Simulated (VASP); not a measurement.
# HfZrSi2: structure and properties in VASP, part 2 of 6

Wanted: the relaxed cell of HfZrSi2 and its properties. The cell is invented: it takes the structure of a Materials Project entry for HfZrC2 (space group 123 there), with some of its atoms replaced by other elements, volume scaled by an estimate. It may not be a known or stable phase.

VASP 6.6.1; LDA; plane waves and PAW (Hf_pv, Zr_sv, Si); invented cell.

Still holding for the runs below: The k-mesh is coarse for a metal.

So far. Step 2 (Rough relaxation of the start cell): It ends with forces that vanish by symmetry and a pressure of 0.25 GPa.

## Step 3: Relaxing cell and atoms (LDA)

Properties are meant for the cell that this level of theory prefers, so cell and atoms are relaxed first (ISIF = 3) until forces and stress are small; EDIFFG sets the threshold.

File INCAR:

```
SYSTEM = HfZrSi2
PREC = Accurate
ENCUT = 400
EDIFF = 1E-06
NELM = 100
ISMEAR = 0
SIGMA = 0.05
LREAL = .FALSE.
ALGO = Normal
GGA = CA
NBANDS = 21
LORBIT = 11
LWAVE = .FALSE.
LCHARG = .FALSE.
KPAR = 2
IBRION = 2
NSW = 60
ISIF = 3
EDIFFG = -0.01
```

File POSCAR:

```
HfZrSi2
1.0
    3.7345234899      0.0000000000      0.0000000000
    0.0000000000      3.7345234899      0.0000000000
    0.0000000000      0.0000000000      5.2473556556
Hf Zr Si
1 1 2
Direct
    0.0000000000      0.0000000000      0.0000000000
    0.5000000000      0.5000000000      0.5000000000
    0.0000000000      0.0000000000      0.5000000000
    0.5000000000      0.5000000000      0.0000000000
```

File KPOINTS:

```
Automatic mesh
0
Gamma
7 7 5
0 0 0
```

PAW data sets: Hf_pv, Zr_sv and Si (LDA family, release 64).

The run is started by

```sh
mpirun -np 2 vasp_std
```

Output:

```text
[... set-up lines as in an earlier step ...]
 entering main loop
       N       E                     dE             d eps       ncg     rms          rms(c)
DAV:   1     0.136493406624E+03    0.13649E+03   -0.13104E+04  1260   0.109E+03
DAV:   2    -0.268891447840E+02   -0.16338E+03   -0.15814E+03  1526   0.296E+02
DAV:   3    -0.362670568743E+02   -0.93779E+01   -0.92382E+01  2171   0.512E+01
DAV:   4    -0.366374477331E+02   -0.37039E+00   -0.36950E+00  1725   0.871E+00
DAV:   5    -0.366460575553E+02   -0.86098E-02   -0.86090E-02  1856   0.119E+00    0.510E+01
DAV:   6    -0.347507600023E+02    0.18953E+01   -0.55526E+00  1507   0.116E+01    0.289E+01
DAV:   7    -0.346906662468E+02    0.60094E-01   -0.15507E+00  1900   0.565E+00    0.773E+00
DAV:   8    -0.346502381700E+02    0.40428E-01   -0.29585E-01  1493   0.269E+00    0.181E+00
DAV:   9    -0.346486731239E+02    0.15650E-02   -0.14678E-02  1815   0.689E-01    0.276E-01
DAV:  10    -0.346485627022E+02    0.11042E-03   -0.14139E-03  1530   0.190E-01    0.280E-01
DAV:  11    -0.346485422809E+02    0.20421E-04   -0.86300E-05  1697   0.659E-02    0.559E-02
DAV:  12    -0.346485394754E+02    0.28055E-05   -0.25271E-05  1794   0.255E-02    0.106E-02
DAV:  13    -0.346485393288E+02    0.14654E-06   -0.13001E-06  1070   0.841E-03
   1 F= -.34648539E+02 E0= -.34647824E+02  d E =-.346485E+02
 curvature:   0.00 expect dE= 0.000E+00 dE for cont linesearch  0.000E+00
 trial: gam= 0.00000 g(F)=  0.000E+00 g(S)=  0.990E-02 ort = 0.000E+00 (trialstep = 0.100E+01)
 search vector abs. value=  0.990E-02
 bond charge predicted
       N       E                     dE             d eps       ncg     rms          rms(c)
DAV:   1    -0.346921402351E+02   -0.43601E-01   -0.14065E+00  1265   0.885E+00    0.235E+00
DAV:   2    -0.346592988096E+02    0.32841E-01   -0.88150E-02  1429   0.208E+00    0.680E-01
DAV:   3    -0.346506431877E+02    0.86556E-02   -0.19099E-02  1733   0.863E-01    0.223E-01
DAV:   4    -0.346499316275E+02    0.71156E-03   -0.33242E-03  2000   0.309E-01    0.193E-01
DAV:   5    -0.346499788489E+02   -0.47221E-04   -0.27333E-04  1862   0.832E-02    0.108E-01
DAV:   6    -0.346500225689E+02   -0.43720E-04   -0.12335E-04  2071   0.566E-02    0.143E-02
DAV:   7    -0.346500240270E+02   -0.14581E-05   -0.56752E-06  1498   0.142E-02    0.408E-03
DAV:   8    -0.346500240356E+02   -0.86411E-08   -0.39704E-07   880   0.404E-03
   2 F= -.34650024E+02 E0= -.34649664E+02  d E =-.148471E-02
[...]
3 F= -.34651442E+02 E0= -.34650937E+02  d E =-.290279E-02
[...]
4 F= -.34651504E+02 E0= -.34651093E+02  d E =-.618361E-04
 trial-energy change:   -0.000062  1 .order   -0.000066   -0.000477    0.000345
 step:   0.5257(harm=  0.5328)  dis= 0.00000  next Energy=   -34.651578 (dE=-0.136E-03)
 bond charge predicted
       N       E                     dE             d eps       ncg     rms          rms(c)
DAV:   1    -0.346519419112E+02   -0.43808E-03   -0.12304E-02  1260   0.847E-01    0.227E-01
DAV:   2    -0.346516606813E+02    0.28123E-03   -0.77138E-04  1413   0.197E-01    0.663E-02
DAV:   3    -0.346515820609E+02    0.78620E-04   -0.19008E-04  1755   0.873E-02    0.204E-02
DAV:   4    -0.346515776654E+02    0.43955E-05   -0.26557E-05  1952   0.265E-02    0.201E-02
DAV:   5    -0.346515781297E+02   -0.46431E-06   -0.31201E-06  1525   0.923E-03
   5 F= -.34651578E+02 E0= -.34651129E+02  d E =-.136006E-03
 curvature:  -0.28 expect dE=-0.339E-06 dE for cont linesearch -0.289E-06
 trial: gam= 0.00000 g(F)=  0.181E-63 g(S)=  0.120E-05 ort =-0.238E-04 (trialstep = 0.839E+00)
 search vector abs. value=  0.120E-05
 reached required accuracy - stopping structural energy minimisation
```

Elapsed: 27 s, on 2 MPI ranks of Intel Xeon Platinum 8259CL at 2.50GHz (Skylake/Cascade Lake), shared host; peak memory 0.31 GiB; 53 s of CPU time.

From OUTCAR (step 3):

```text
  LATTYP: Found a simple tetragonal cell.
 ALAT       =     3.7345234899
 C/A-ratio  =     1.4050937609

The static configuration has the point symmetry D_4h.

 Found     30 irreducible k-points:

   k-points           NKPTS =     30   k-points in BZ     NKDIM =     30   number of bands    NBANDS=     21

   dimension x,y,z NGX =    24 NGY =   24 NGZ =   36
   dimension x,y,z NGXF=    48 NGYF=   48 NGZF=   72

   ENCUT  =  400.0 eV  29.40 Ry    5.42 a.u.   6.09  6.09  8.56*2*pi/ulx,y,z

   NELECT =      30.0000    total number of electrons

 E-fermi :   7.6210

 k-point     1 :       0.0000    0.0000    0.0000
  band No.  band energies     occupation
    ...
      7     -18.8261      2.00000
      8      -2.4355      2.00000
      9      -0.1197      2.00000
     10       4.8451      2.00000
     11       5.5698      2.00000
     12       7.6974      0.03064
     13       7.6974      0.03064
     14       7.6981      0.02905
     15       8.1037      0.00000
     16       8.1037      0.00000
    ...

 k-point     2 :       0.1429    0.0000    0.0000
  band No.  band energies     occupation
    ...
     11       5.2177      2.00000
     12       7.1833      2.00000
     13       7.2297      2.00000
     14       7.2366      2.00000
     15       7.5199      1.99574
     16       7.8542      0.00000
     17       7.9374      0.00000
     18       8.4224      0.00000
     19      10.5369      0.00000
     20      10.6121      0.00000
    ...

  Total        0.0056120      0.0056120     -0.0060560      0.0000000     -0.0000000      0.0000000
  in kB        0.1222253      0.1222253     -0.1318952      0.0000000     -0.0000000      0.0000000
  external PRESSURE =       0.0375185 kB  Pullay stress =       0.0000000 kB

  energy-cutoff  :      400.00
  volume of cell :       73.56
      direct lattice vectors                 reciprocal lattice vectors
     3.731607656  0.000000000 -0.000000000     0.267981013  0.000000000 -0.000000000
    -0.000000000  3.731607656 -0.000000000    -0.000000000  0.267981013 -0.000000000
     0.000000000  0.000000000  5.282913768     0.000000000  0.000000000  0.189289480

 POSITION                                       TOTAL-FORCE (eV/Angst)
 -----------------------------------------------------------------------------------
      3.73161      0.00000     -0.00000        -0.000000     -0.000000      0.000000
      1.86580      1.86580      2.64146        -0.000000     -0.000000      0.000000
      3.73161      0.00000      2.64146        -0.000000     -0.000000      0.000000
      1.86580      1.86580     -0.00000         0.000000      0.000000      0.000000
 -----------------------------------------------------------------------------------
    total drift:                                0.000000      0.000000     -0.000000

  FREE ENERGIE OF THE ION-ELECTRON SYSTEM (eV)
  ---------------------------------------------------
  free  energy   TOTEN  =       -34.6515781297 eV

  energy  without entropy=      -34.6506801967  energy(sigma->0) =      -34.65112916

 total charge
# of ion       s       p       d       tot
------------------------------------------
    1        0.297   6.423   1.747   8.466
    2        2.163   5.983   1.794   9.939
    3        0.808   0.990   0.000   1.798
    4        0.803   0.999   0.000   1.802
--------------------------------------------------
tot          4.070  14.395   3.540  22.006

[... 2 parts as in an earlier step ...]

[... 7 further parts left out ...]
```

CONTCAR:

```
HfZrSi2
   1.00000000000000
     3.7316076555090731    0.0000000000000000   -0.0000000000000000
    -0.0000000000000000    3.7316076555090731   -0.0000000000000000
     0.0000000000000000    0.0000000000000000    5.2829137682239518
  Hf              Zr              Si
     1     1     2
Direct
     1.0000000000000000    0.0000000000000000    0.0000000000000000
     0.5000000000000000    0.5000000000000000    0.5000000000000000
     1.0000000000000000    0.0000000000000000    0.5000000000000000
     0.5000000000000000    0.5000000000000000    0.0000000000000000
```

The steps of the relaxation:

| step | energy less that of the first step (eV) | largest force (eV/Å) | pressure (GPa) | volume (Å³) |
| --- | --- | --- | --- | --- |
| 1 | 0.0000 | 0.0000 | 0.69 | 73.18 |
| 2 | -0.0015 | 0.0000 | -0.81 | 74.02 |
| 3 | -0.0029 | 0.0000 | -0.21 | 73.68 |
| 4 | -0.0030 | 0.0000 | 0.14 | 73.48 |
| 5 | -0.0030 | 0.0000 | 0.00 | 73.56 |

| conventional cell, symmetrised | before | after | change |
| --- | --- | --- | --- |
| a (Å) | 3.735 | 3.732 | -0.1 % |
| b (Å) | 3.735 | 3.732 | -0.1 % |
| c (Å) | 5.247 | 5.283 | +0.7 % |
| volume (Å³/atom) | 18.30 | 18.39 | +0.5 % |

Final coordinates:

```xyz
4
Lattice="3.7316 0.0000 0.0000 0.0000 3.7316 0.0000 0.0000 0.0000 5.2829" Properties=species:S:1:pos:R:3 pbc="T T T"
Hf    0.0000    0.0000    0.0000
Zr    1.8658    1.8658    2.6415
Si    0.0000    0.0000    2.6415
Si    1.8658    1.8658    0.0000
```

Numbers from this step:

| Item | Value |
| --- | --- |
| irreducible k-points | 30 |
| free energy (TOTEN) | -34.65 eV |
| energy at zero smearing | -34.65 eV |
| Fermi energy | 7.621 eV |
| pressure | 0.003752 GPa |
| SCF cycles over all ionic steps | 40 |

It ends with forces that vanish by symmetry and a pressure of 0.00 GPa.

## Step 4: Density, ELF and potential (LDA)

The relaxed cell gets a fresh self-consistent run, on a basis set for its own volume, to fix the density and to check the remaining stress.

INCAR: that of step 3 with these lines changed.

```diff
@@ -13,7 +13,5 @@
 LWAVE = .FALSE.
-LCHARG = .FALSE.
-KPAR = 2
-IBRION = 2
-NSW = 60
-ISIF = 3
-EDIFFG = -0.01
+LCHARG = .TRUE.
+ISIF = 2
+LELF = .TRUE.
+LVHAR = .TRUE.
```

File POSCAR:

```
HfZrSi2
1.0
    3.7316076555      0.0000000000      0.0000000000
    0.0000000000      3.7316076555      0.0000000000
    0.0000000000      0.0000000000      5.2829137682
Hf Zr Si
1 1 2
Direct
    0.0000000000      0.0000000000      0.0000000000
    0.5000000000      0.5000000000      0.5000000000
    0.0000000000      0.0000000000      0.5000000000
    0.5000000000      0.5000000000      0.0000000000
```

KPOINTS is that of step 3.

The run is started by

```sh
mpirun -np 2 vasp_std
```

Output:

```text
[banner, memory and clock lines left out]
running    2 mpi-ranks, on    1 nodes
 distrk:  each k-point on    2 cores,    1 groups
 distr:  one band on    1 cores,    2 groups

 POSCAR found type information on POSCAR HfZrSi
 POSCAR found :  3 types and       4 ions
 LDA part: xc-table for (Slater(with rela. corr.)+CA(PZ))
 , standard interpolation
|                                                                             |
|           W    W    AA    RRRRR   N    N  II  N    N   GGGG   !!!           |
|           W    W   A  A   R    R  NN   N  II  NN   N  G    G  !!!           |
|           W    W  A    A  R    R  N N  N  II  N N  N  G       !!!           |
|           W WW W  AAAAAA  RRRRR   N  N N  II  N  N N  G  GGG   !            |
|           WW  WW  A    A  R   R   N   NN  II  N   NN  G    G                |
|           W    W  A    A  R    R  N    N  II  N    N   GGGG   !!!           |
|                                                                             |
|     The number of bands has been changed from the values supplied in        |
|     The orbitals not found in the WAVECAR file will be initialized with     |
|     random numbers, which is usually adequate. For correlated               |
|     calculations, however, you should redo the groundstate calculation.     |
|     I found NBANDS = 21. Now, NBANDS = 22.                                  |
|                                                                             |

 POSCAR, INCAR and KPOINTS ok, starting setup
 FFT: planning ... GRIDC
 FFT: planning ... GRID_SOFT
 FFT: planning ... GRID
 WAVECAR not read
 entering main loop
       N       E                     dE             d eps       ncg     rms          rms(c)
DAV:   1     0.131960698455E+03    0.13196E+03   -0.13011E+04  1344   0.104E+03
DAV:   2    -0.270388174490E+02   -0.15900E+03   -0.15258E+03  1614   0.283E+02
DAV:   3    -0.363071557940E+02   -0.92683E+01   -0.91625E+01  2258   0.487E+01
DAV:   4    -0.366559290703E+02   -0.34877E+00   -0.34823E+00  1734   0.804E+00
DAV:   5    -0.366650026172E+02   -0.90735E-02   -0.90728E-02  1988   0.117E+00    0.507E+01
DAV:   6    -0.347527148539E+02    0.19123E+01   -0.52065E+00  1548   0.111E+01    0.287E+01
DAV:   7    -0.346914166584E+02    0.61298E-01   -0.14357E+00  1906   0.536E+00    0.786E+00
DAV:   8    -0.346533429976E+02    0.38074E-01   -0.26020E-01  1520   0.252E+00    0.188E+00
DAV:   9    -0.346519386682E+02    0.14043E-02   -0.13241E-02  1862   0.645E-01    0.248E-01
DAV:  10    -0.346518327906E+02    0.10588E-03   -0.11601E-03  1698   0.171E-01    0.256E-01
DAV:  11    -0.346518133162E+02    0.19474E-04   -0.75663E-05  1794   0.618E-02    0.446E-02
DAV:  12    -0.346518110467E+02    0.22696E-05   -0.21489E-05  1786   0.228E-02    0.103E-02
DAV:  13    -0.346518108833E+02    0.16337E-06   -0.16319E-06  1310   0.909E-03
   1 F= -.34651811E+02 E0= -.34651362E+02  d E =-.897601E-03
```

It took 10 s on 2 MPI ranks; peak memory 0.27 GiB.

From OUTCAR (step 4):

```text
  LATTYP: Found a simple tetragonal cell.
 ALAT       =     3.7316076555
 C/A-ratio  =     1.4157205837

The static configuration has the point symmetry D_4h.

 Found     30 irreducible k-points:

   k-points           NKPTS =     30   k-points in BZ     NKDIM =     30   number of bands    NBANDS=     22

   ENCUT  =  400.0 eV  29.40 Ry    5.42 a.u.   6.09  6.09  8.62*2*pi/ulx,y,z

   NELECT =      30.0000    total number of electrons

 E-fermi :   7.6210

 k-point     1 :       0.0000    0.0000    0.0000
  band No.  band energies     occupation
    ...
      7     -18.8267      2.00000
      8      -2.4353      2.00000
      9      -0.1195      2.00000
     10       4.8452      2.00000
     11       5.5696      2.00000
     12       7.6974      0.03071
     13       7.6974      0.03071
     14       7.6980      0.02946
     15       8.1037      0.00000
     16       8.1037      0.00000
    ...

 k-point     2 :       0.1429    0.0000    0.0000
  band No.  band energies     occupation
    ...
     11       5.2177      2.00000
     12       7.1832      2.00000
     13       7.2296      2.00000
     14       7.2366      2.00000
     15       7.5199      1.99577
     16       7.8541      0.00000
     17       7.9375      0.00000
     18       8.4223      0.00000
     19      10.5369      0.00000
     20      10.6122      0.00000
    ...

  Total       -0.0012156     -0.0012156     -0.0018431      0.0000000      0.0000000      0.0000000
  in kB       -0.0264757     -0.0264757     -0.0401415      0.0000000      0.0000000      0.0000000
  external PRESSURE =      -0.0310310 kB  Pullay stress =       0.0000000 kB

  energy-cutoff  :      400.00
  volume of cell :       73.56
      direct lattice vectors                 reciprocal lattice vectors
     3.731607655  0.000000000  0.000000000     0.267981013  0.000000000  0.000000000
     0.000000000  3.731607655  0.000000000     0.000000000  0.267981013  0.000000000
     0.000000000  0.000000000  5.282913768     0.000000000  0.000000000  0.189289480

 POSITION                                       TOTAL-FORCE (eV/Angst)
 -----------------------------------------------------------------------------------
      0.00000      0.00000      0.00000         0.000000      0.000000      0.000000
      1.86580      1.86580      2.64146         0.000000      0.000000      0.000000
      0.00000      0.00000      2.64146         0.000000      0.000000      0.000000
      1.86580      1.86580      0.00000         0.000000      0.000000      0.000000
 -----------------------------------------------------------------------------------
    total drift:                                0.000000      0.000000     -0.000000

  FREE ENERGIE OF THE ION-ELECTRON SYSTEM (eV)
  ---------------------------------------------------
  free  energy   TOTEN  =       -34.6518108833 eV

  energy  without entropy=      -34.6509132824  energy(sigma->0) =      -34.65136208

[... 4 parts as in an earlier step ...]

[... 6 further parts left out ...]
```

Numbers from this step:

- SCF cycles: 13
- bands: 22
- pressure: -0.003103 GPa

Valence electrons inside each PAW sphere by angular momentum. Sphere charges, by row:

| atom | s (e) | p (e) | d (e) | tot (e) |
| --- | --- | --- | --- | --- |
| Hf1 | 0.297 | 6.423 | 1.747 | 8.466 |
| Zr2 | 2.163 | 5.983 | 1.794 | 9.939 |
| Si3 | 0.808 | 0.99 | 0 | 1.798 |
| Si4 | 0.803 | 0.999 | 0 | 1.802 |

Valence density in the ac plane at fractional y = 0.000, with atoms of Hf and Si within 0.2 Å of it. It is the smooth field of the valence electrons, not physical close to the nuclei.

Ten even steps from '0' (-0.1 e/Å³) to '9' (3.5 e/Å³), each cell a mean:
```
98521000001369
76310000000246
33100000000123
11100000000011
11100000000011
11100000000111
11110000000111
01111000001111
00111000001110
00111000001110
01111000001111
11110000001111
11100000000111
11100000000011
11100000000011
22100000000112
65310000000135
98521000001368
99621000001479
```
Columns run along a (3.7 Å), rows up along c (5.3 Å). Atoms in or near the plane, at fractional coordinates: Hf at (0.00, 0.00), Si at (0.00, 0.50).

ELF in the ac plane at fractional y = 0.000, with atoms of Hf and Si within 0.2 Å of it. It is the smooth field of the valence electrons, not physical close to the nuclei.

Ten even steps from '_' (0.01) to '@' (0.76), each cell a mean:
```
__..====....--==--..::++==..
==++++::....----::....--++==
**++--......::--::......==**
==--::..::::::::::::..::::==
****++++==--::::::--==++++**
@@@@@@%%**==--::--++##%%@@@@
@@@@@@@@%%**----==**%%@@@@@@
++**%%@@@@##====++%%@@@@%%**
..--##@@@@##++==**%%@@@@**::
..::##@@@@%%++==**%%@@@@**::
--++%%@@@@##++==++%%@@@@##++
%%%%@@@@%%**==--==##@@@@@@%%
@@@@@@%%##++--::--++##@@@@@@
######**++--::::--==++**####
==----::::::::::::::::::----
**++::......::::::......--++
++++==::....----::....--++++
..::++==....--==--....====::
____====::..--==--..::++--__
```
Columns run along a (3.7 Å), rows up along c (5.3 Å). Atoms in or near the plane, at fractional coordinates: Hf at (0.00, 0.00), Si at (0.00, 0.50).

Electrostatic potential energy in the ac plane at fractional y = 0.000, with atoms of Hf and Si within 0.2 Å of it. With pseudopotentials it is smooth inside the atoms' cores, unlike the true potential.

Ten even steps from '_' (-78 eV) to '@' (4 eV), each cell a mean:
```
****####%%@@@@@@@@@@%%####**
**####%%%%@@@@@@@@@@%%######
####%%%%@@@@@@@@@@@@@@%%####
%%%%%%@@@@@@@@@@@@@@@@@@%%%%
%%@@@@@@@@@@@@@@@@@@@@@@@@@@
%%%%@@@@@@@@@@@@@@@@@@@@@@%%
**##%%@@@@@@@@@@@@@@@@@@%%**
..::++%%@@@@@@@@@@@@@@%%==::
____--##@@@@@@@@@@@@@@**::__
____--##@@@@@@@@@@@@@@**..__
__..++%%@@@@@@@@@@@@@@##==..
==++##@@@@@@@@@@@@@@@@%%##++
%%%%@@@@@@@@@@@@@@@@@@@@%%%%
%%@@@@@@@@@@@@@@@@@@@@@@@@@@
%%%%@@@@@@@@@@@@@@@@@@@@%%%%
####%%%%@@@@@@@@@@@@@@%%%%##
######%%%%@@@@@@@@@@%%%%####
****####%%@@@@@@@@@@%%####**
****####%%@@@@@@@@@@%%##****
```
Columns run along a (3.7 Å; values clipped at the 3rd and 97th percentile), rows up along c (5.3 Å). Atoms in or near the plane, at fractional coordinates: Hf at (0.00, 0.00), Si at (0.00, 0.50).

In this run the pressure is 0.00 GPa, small enough to go on.

(Continued in part 3 of 6.)

[Lines on the potential files, build, host, timing and source positions are cut from VASP's logs without a mark.]

[Logs are printed without paths, hosts, clocks, repeated set-up lines and the standing remarks that a program may print on its own settings, such as how far it seeks lower states.]

[Hosts, paths, dates, database ids (printed as entryN), source tags and the programs' standing remarks are cut or masked in the printed files.]

[A measured line is paired with the nearest computed mode of its activity, which favours agreement.]

[In band tables of VASP the shares of atoms and orbitals are scaled to a sum of 1 inside the atoms' spheres.]
